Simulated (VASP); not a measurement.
The system is Ga2PN.

```
CELL_PARAMETERS angstrom
4.10270 0.00000 0.00000
-2.05135 3.55304 0.00000
0.00000 0.00000 4.30784
ATOMIC_POSITIONS crystal
Ga 0.33333 0.66667 0.00000
Ga 0.66667 0.33333 0.00000
P 0.00000 0.00000 0.50000
N 0.00000 0.00000 0.00000
```

The cell was built by a generator and needn't be a form met in nature.

```yaml
Program: VASP 6.6.1
Task: relaxation of cell and atoms
Functional: PBE
Potentials_or_basis: VASP PAW PBE potentials, release 64 (Ga_d, P, N)
Cutoff: 520 eV
k_mesh: 4 × 4 × 4
Occupations: gaussian, width 0.15 eV
Spin: no spin polarisation
```

At the start: pressure 11.3 GPa; volume 15.70 Å³/atom.

Question: Where does the relaxation end?

Answer: Over 8 steps the energy falls by 557.6 meV/atom and the volume is 17.47 Å³/atom (+11.3 %); space group P6/mmm (No. 191, to 0.05 Å).

Step by step:
```csv
step,energy change (eV),largest force (eV/Å),pressure (GPa),volume (Å³)
1,0.0000,0.0000,11.33,62.80
2,-1.3144,0.0000,-3.68,72.89
3,-1.7306,0.0000,-7.80,79.62
4,-2.0742,0.0000,1.16,72.24
5,-2.1948,0.0000,-2.36,74.65
6,-2.2287,0.0000,-1.37,71.83
7,-2.2226,0.0000,0.87,68.75
8,-2.2303,0.0000,0.09,69.89
```

Final structure:
```cif
data_structure
_symmetry_space_group_name_H-M 'P 1'
_symmetry_Int_Tables_number 1
_cell_length_a 4.7702
_cell_length_b 4.7702
_cell_length_c 3.5468
_cell_angle_alpha 90.000
_cell_angle_beta 90.000
_cell_angle_gamma 120.000
_cell_volume 69.89
loop_
_atom_site_label
_atom_site_type_symbol
_atom_site_fract_x
_atom_site_fract_y
_atom_site_fract_z
_atom_site_occupancy
Ga1 Ga 0.33333 0.66667 0.00000 1
Ga2 Ga 0.66667 0.33333 0.00000 1
P1 P 0.00000 0.00000 0.50000 1
N1 N 0.00000 0.00000 0.00000 1
```

Caveat: the k mesh is coarse (spacing up to 0.44 Å⁻¹), so the values aren't converged; the relaxation stopped at a loose force limit of 0.08 eV/Å, so its end isn't a converged minimum.

The PBE cell relaxation behind this (4 atoms in its input) needed 22 s on 2 MPI ranks of Intel Xeon Platinum 8375C (Ice Lake). The command was `mpirun -np 2 vasp_std > vasp.out`. The host was shared with other jobs, which can slow a run.
